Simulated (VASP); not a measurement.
Write the native input for VASP 6.6.1 that does the following.

* Task: single point
* Functional: PBE
* Potentials or basis: VASP PAW PBE potentials, release 64 (Bi_d, Au, Ba_sv)
* Cutoff: 520 eV
* k mesh: 2 × 3 × 2
* Occupations: fermi-dirac, width 0.1 eV
* Spin: no spin polarisation
* Dipole correction: no
* Further INCAR settings: ALGO = Fast; EDIFF = 1e-06; NBANDS = 78

The structure of Ba4Bi4Au3 (a cell with a defect) lies in POSCAR:

```
Ba4Bi4Au3
1.0
    7.3625290000      4.0571060000     -0.4698800000
   -2.6384310000      4.3762450000      0.1508590000
    1.7750400000      4.2072290000      9.3869790000
Bi Au Ba
4 3 4
Direct
    0.3121532518      0.6071695707      0.7452207548
    0.7938570457      0.1284857269      0.7555278775
    0.2117440322      0.8842162710      0.2403715086
    0.7064518106      0.3892716081      0.2483782537
    0.4884270256      0.5022393808      0.0079168985
    0.2320381683      0.2432282544      0.5027713307
    0.7519617933      0.7533707771      0.5006057908
    0.0576782121      0.3759042793      0.2410734374
    0.5483936290      0.8718601273      0.2469802320
    0.4649628746      0.1408030898      0.7463502733
    0.9482183821      0.6097172872      0.7515631507
```

The cell was built by a generator and needn't be a form met in nature.

One way to write it, as run:

INCAR

```
PREC = Accurate ; ENCUT = 520
EDIFF = 1E-6 ; ISMEAR = -1
SIGMA = 0.1 ; LREAL = F
LASPH = T ; NELM = 100
ALGO = Fast ; ISIF = 2
LWAVE = F ; LCHARG = F
GGA = PE ; NBANDS = 78
```

KPOINTS

```
Automatic mesh
0
Gamma
  2 3 2
```

Potentials or basis: VASP PAW PBE potentials, release 64 (Bi_d, Au, Ba_sv).

Launch:

```bash
$ cat potpaw_PBE.64/Bi_d/POTCAR potpaw_PBE.64/Au/POTCAR potpaw_PBE.64/Ba_sv/POTCAR > POTCAR
$ mpirun -np 1 vasp_std > vasp.out
```

Results of the run:

- Pressure: 10.3 GPa
- Largest force: 3.016 eV/Å
- Band gap on the k mesh: none (metal or under the smearing width)

Caveat: the k mesh is coarse (spacing up to 0.43 Å⁻¹), so the values aren't converged; spin-orbit coupling is left out, which moves the levels of the heavy elements.

Wall time 5.9 min on 1 thread of Intel(R) Xeon(R) Platinum 8488C (Sapphire Rapids), on a shared host, peak memory 0.6 GiB.
